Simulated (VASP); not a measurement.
# LaP (Pm-3m) in VASP: single point with PBEsol

Aim: the single point of LaP with PBEsol.

All numbers are computed with VASP 6.6.1; they aren't measurements. Logs are shortened: lines on timing, memory, paths and dates and some standing lists are left out, and cuts for length are marked.

### 1 The cell of the first run

It takes space group Pm-3m (No. 221, cubic). The conventional cell has a = 3.588 Å, b = 3.588 Å, c = 3.588 Å, α = 90.00°, β = 90.00°, γ = 90.00°. Within 4.1 Å of La (site symmetry m-3m) lie 8 P at 3.11 Å and 6 La at 3.59 Å. P (site symmetry m-3m) has 8 La at 3.11 Å and 6 P at 3.59 Å within 4.1 Å.

### 2 Single point, PBEsol (23.10 Å³/atom)

Input file INCAR:

```
PREC     = Accurate       # precision mode
ENCUT    = 500            # plane-wave cutoff, eV
EDIFF    = 1E-6           # SCF threshold, eV
ISMEAR   = 0              # smearing method
SIGMA    = 0.05           # smearing width, eV
LREAL    = F              # projectors in reciprocal space
LASPH    = T              # aspherical terms in the spheres
NELM     = 200            # most SCF steps
ALGO     = Normal         # electronic algorithm
ISIF     = 2              # what is computed and relaxed
LWAVE    = F              # write WAVECAR
LCHARG   = F              # write CHGCAR
GGA      = PS             # functional
NBANDS   = 15             # bands
GGA_COMPAT= F            
LMAXMIX  = 6              # l up to which the mixer works
```

Input file KPOINTS:

```
Automatic mesh
0
Gamma
  10 10 10
```

Input file POSCAR:

```
LaP
1.0
    3.5881272306      0.0000000000      0.0000000000
    0.0000000000      3.5881272306      0.0000000000
    0.0000000000      0.0000000000      3.5881272306
La P
1 1
Direct
    0.0000000000      0.0000000000      0.0000000000
    0.5000000000      0.5000000000      0.5000000000
```

Potentials or basis: VASP PAW PBE potentials, release 64 (La, P).

On the command line:

```console
> cat potpaw_PBE.64/La/POTCAR potpaw_PBE.64/P/POTCAR > POTCAR
> mpirun -np 1 vasp_std > vasp.out
```

OUTCAR:

```text
PREC = Accurate
   ENCUT = 500
   EDIFF = 1E-6
   ISMEAR = 0
   LREAL = F
   LASPH = T
   NELM = 200
   ISIF = 2
   GGA = PS

 ion  position               nearest neighbor table
   1  0.000  0.000  0.000-   2 3.11   2 3.11   2 3.11   2 3.11   2 3.11   2 3.11   2 3.11   2 3.11

   2  0.500  0.500  0.500-   1 3.11   1 3.11   1 3.11   1 3.11   1 3.11   1 3.11   1 3.11   1 3.11

  LATTYP: Found a simple cubic cell.
 ALAT       =     3.5881272306

  Lattice vectors:

 A1 = (   3.5881272306,   0.0000000000,   0.0000000000)
 A2 = (   0.0000000000,   3.5881272306,   0.0000000000)
 A3 = (   0.0000000000,   0.0000000000,   3.5881272306)

Analysis of symmetry for initial positions (statically):
=====================================================================
 Subroutine PRICEL returns:
 Original cell was already a primitive cell.

 Routine SETGRP: Setting up the symmetry group for a
 simple cubic supercell.

 Subroutine GETGRP returns: Found 48 space group operations
 (whereof 48 operations were pure point group operations)
 out of a pool of 48 trial point group operations.

The static configuration has the point symmetry O_h .

Analysis of symmetry for dynamics (positions and initial velocities):
=====================================================================
 Subroutine PRICEL returns:
 Original cell was already a primitive cell.

 Routine SETGRP: Setting up the symmetry group for a
 simple cubic supercell.

 Subroutine GETGRP returns: Found 48 space group operations
 (whereof 48 operations were pure point group operations)
 out of a pool of 48 trial point group operations.

The dynamic configuration has the point symmetry O_h .

 Subroutine INISYM returns: Found 48 space group operations
 (whereof 48 operations are pure point group operations),
 and found     1 'primitive' translations

----------------------------------------------------------------------------------------

                                     Primitive cell

  volume of cell :      46.1959

  direct lattice vectors                    reciprocal lattice vectors
     3.588127231  0.000000000  0.000000000     0.278696918  0.000000000  0.000000000
     0.000000000  3.588127231  0.000000000     0.000000000  0.278696918  0.000000000
     0.000000000  0.000000000  3.588127231     0.000000000  0.000000000  0.278696918

  length of vectors
     3.588127231  3.588127231  3.588127231     0.278696918  0.278696918  0.278696918

[... 90 lines left out ...]
   PSTRESS=    0.0 pullay stress
   NELECT =      16.0000    total number of electrons
   NUPDOWN=      -1.0000    fix difference up-down
   EMIN   =  10.00;   EMAX   =-10.00  energy-range for DOS
   EFERMI =   0.00;   METHOD = LEGACY
   ISMEAR =     0;   SIGMA  =   0.05  broadening in eV -4-tet -1-fermi 0-gaus
   EFERMI_NEDOS =   21; number of points for ismear=-14 and -15
   IALGO  =     38    algorithm
   IMIX   =      4    mixing-type and parameters
     AMIX     =   0.40;   BMIX     =  1.00
     AMIX_MAG =   1.60;   BMIX_MAG =  1.00
  volume/ion in A,a.u.               =      23.10       155.87
  Fermi-wavevector in a.u.,A,eV,Ry     =   1.149689  2.172597 17.983970  1.321784
  Thomas-Fermi vector in A             =   2.286357
   LORBIT       =      0    0 simple, 1 ext, 2 COOP (PROOUT), +10 PAW based schemes
   GGA     = PS    functional components
   LHFCALC =     F    Hartree Fock is set to
   AEXX    =    0.0000 exact exchange contribution
   IVDW    =     0    specifies the selected vdW correction
   LEPSILON=     F    determine dielectric tensor
   LRPA    =     F    only Hartree local field effects (RPA)
 non-spin polarized calculation
 Gauss-broadening in eV      SIGMA  =   0.05
  energy-cutoff  :      500.00
  volume of cell :       46.20
 maximum number of plane-waves:      1208
 NGX is ok and might be reduce to    28
   NGX = 13   NGY = 13   NGZ = 13

 number of electron      16.0000000 magnetization

 Free energy of the ion-electron system (eV)
  ---------------------------------------------------
  ext. energy  EPLUGINS =         0.00000000
  ---------------------------------------------------
  free energy    TOTEN  =       -13.57309721 eV

  energy without entropy =      -13.57188019  energy(sigma->0) =      -13.57248870

 E-fermi :   8.8448     XC(G=0): -10.6919

 val. band max:        8.8305388064   @ k =   0.2000   0.1000   0.0000
 cond. band min:       8.8637081459   @ k =   0.4000   0.4000   0.0000
 fundamental gap:      0.0331693396
 Fermi energy:         8.8448249583

 k-point     1 :       0.0000    0.0000    0.0000
  band No.  band energies     occupation
      1     -23.5540      2.00000
      2      -6.8067      2.00000
      3      -6.8067      2.00000
      4      -6.8067      2.00000
      5      -1.3626      2.00000
      6       7.8939      2.00000
      7       7.8939      2.00000
      8       9.0983      0.00000
      9       9.0983      0.00000
     10       9.0983      0.00000
     11      11.3725      0.00000
     12      11.3725      0.00000
     13      11.3725      0.00000
     14      11.7219      0.00000
[... 401 lines left out ...]
      2      -7.7121      2.00000
      3      -6.8504      2.00000
      4      -6.8149      2.00000
      5      -0.1542      2.00000
      6       5.9792      2.00000
      7       7.6046      2.00000
      8       8.3283      2.00000
      9       9.1763      0.00000
     10      10.6985      0.00000
     11      11.1631      0.00000
     12      11.2243      0.00000
     13      11.4123      0.00000
     14      11.5450      0.00000
     15      11.8443      0.00000

 [... further k-points ...]

------------------------ aborting loop because EDIFF is reached ----------------------------------------

  FORCE on cell =-STRESS in cart. coord.  units (eV):
  Direction    XX          YY          ZZ          XY          YZ          ZX
  --------------------------------------------------------------------------------------
  -------------------------------------------------------------------------------------
  Total       -0.0059181     -0.0059181     -0.0059181     -0.0000000      0.0000000     -0.0000000
  in kB       -0.2052542     -0.2052542     -0.2052542     -0.0000000      0.0000000     -0.0000000
  external PRESSURE =      -0.2052542 kB  Pullay stress =       0.0000000 kB

 VOLUME and BASIS-vectors are now :
 -----------------------------------------------------------------------------
  energy-cutoff  :      500.00
  volume of cell :       46.20
      direct lattice vectors                 reciprocal lattice vectors
     3.588127231  0.000000000  0.000000000     0.278696918  0.000000000  0.000000000
     0.000000000  3.588127231  0.000000000     0.000000000  0.278696918  0.000000000
     0.000000000  0.000000000  3.588127231     0.000000000  0.000000000  0.278696918

 POSITION                                       TOTAL-FORCE (eV/Angst)
 -----------------------------------------------------------------------------------
      0.00000      0.00000      0.00000         0.000000      0.000000      0.000000
      1.79406      1.79406      1.79406         0.000000      0.000000      0.000000
 -----------------------------------------------------------------------------------
    total drift:                               -0.000000      0.000000      0.000000

  FREE ENERGIE OF THE ION-ELECTRON SYSTEM (eV)
  ---------------------------------------------------
  free  energy   TOTEN  =       -13.5730972131 eV

  energy  without entropy=      -13.5718801853  energy(sigma->0) =      -13.57248870
```

stdout:

```text
POSCAR found type information on POSCAR LaP
 POSCAR found :  2 types and       2 ions
 scaLAPACK will be used
 -----------------------------------------------------------------------------
|                                                                             |
|                                                                             |
|     You enforced a specific xc type in the INCAR file but a different       |
|     I HOPE YOU KNOW WHAT YOU ARE DOING!                                     |
|                                                                             |
 -----------------------------------------------------------------------------

 LDA part: xc-table for (Slater+PW92), standard interpolation
 POSCAR, INCAR and KPOINTS ok, starting setup
 FFT: planning ... GRIDC
 FFT: planning ... GRID_SOFT
 FFT: planning ... GRID
 WAVECAR not read
 entering main loop
```

Wall time 52 s (1 thread of Intel Xeon (Emerald Rapids), shared host); peak memory 0.19 GiB.

Results:

```yaml
Free_energy: -13.5731 eV
Pressure: 0.0 GPa
Band_gap_on_the_k_mesh: zero (bands 8 and 9 overlap by 0.58 eV)
```

Levels at points of the mesh, in eV from the Fermi level:
```tsv
k point	band 6	band 7	band 8	band 9	band 10	band 11
(0.00, 0.00, 0.00)	-0.95	-0.95	0.25	0.25	0.25	2.53
(0.50, 0.00, 0.00)	-4.21	-0.93	-0.93	0.20	1.74	2.37
(0.50, 0.50, 0.00)	-1.76	-1.76	0.05	0.34	2.34	2.34
(0.50, 0.50, 0.50)	-4.14	-4.14	-4.14	2.57	2.57	2.57
```

Caveat: the PAW data sets were made with another functional, which shifts forces and pressure a little; spin-orbit coupling is left out, which moves the levels of the heavy elements.

The gap in the log of VASP goes by the Fermi energy; the results here count the filled bands.